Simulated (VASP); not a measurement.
OSZICAR of a VASP run on La₂O₃ (a-type):

### OSZICAR
```
       N       E                     dE             d eps       ncg     rms          rms(c)
DAV:   1     0.483716520505E+03    0.48372E+03   -0.17624E+04  1400   0.314E+03
DAV:   2     0.117629187273E+03   -0.36609E+03   -0.36009E+03  1832   0.443E+02
DAV:   3    -0.269976751885E+02   -0.14463E+03   -0.14185E+03  2504   0.248E+02
DAV:   4    -0.491307930029E+02   -0.22133E+02   -0.22119E+02  2432   0.109E+02
DAV:   5    -0.502685431117E+02   -0.11378E+01   -0.11373E+01  2432   0.284E+01    0.160E+01
DAV:   6    -0.451043532320E+02    0.51642E+01   -0.43670E+01  2128   0.457E+01    0.828E+00
DAV:   7    -0.449889155822E+02    0.11544E+00   -0.41085E+00  2608   0.234E+01    0.439E+00
DAV:   8    -0.449058042389E+02    0.83111E-01   -0.52845E-01  2440   0.736E+00    0.102E+00
DAV:   9    -0.448914634053E+02    0.14341E-01   -0.89324E-02  2448   0.263E+00    0.293E-01
DAV:  10    -0.448918485163E+02   -0.38511E-03   -0.13317E-02  2352   0.985E-01    0.128E-01
DAV:  11    -0.448920138993E+02   -0.16538E-03   -0.33652E-03  2624   0.495E-01    0.858E-02
DAV:  12    -0.448919373946E+02    0.76505E-04   -0.99538E-04  2264   0.222E-01    0.315E-02
DAV:  13    -0.448919537853E+02   -0.16391E-04   -0.31335E-04  2408   0.136E-01    0.235E-02
DAV:  14    -0.448919441180E+02    0.96673E-05   -0.71325E-05  2424   0.798E-02    0.620E-03
DAV:  15    -0.448919440249E+02    0.93147E-07   -0.72480E-06  1880   0.216E-02
   1 F= -.32674721E+02 E0= -.32674721E+02  d E =-.326747E+02
```

**Question.** Which electronic solver shows in the log?

**Answer.** It is blocked Davidson (ALGO = Normal, or the opening steps of other solvers). The INCAR had ALGO = Normal.

**Question.** Can the final energy be trusted as converged?

**Answer.** The calculation finished and met its thresholds. It stopped with EDIFF = 1E-6, NELM = 100, NSW = 40 and EDIFFG = -0.02 after 1 ionic step (LDA (Ceperley-Alder, Perdew-Zunger), plane waves, VASP's LDA PAW potentials (set 64)).

The compound is La2O3 in the a-type structure. This run relaxes it under an external pressure of 30 GPa (PSTRESS = 300), so the F and E0 in the last line include the pressure–volume term: -32.6747 eV is an enthalpy, while the energy itself is -44.8919 eV.
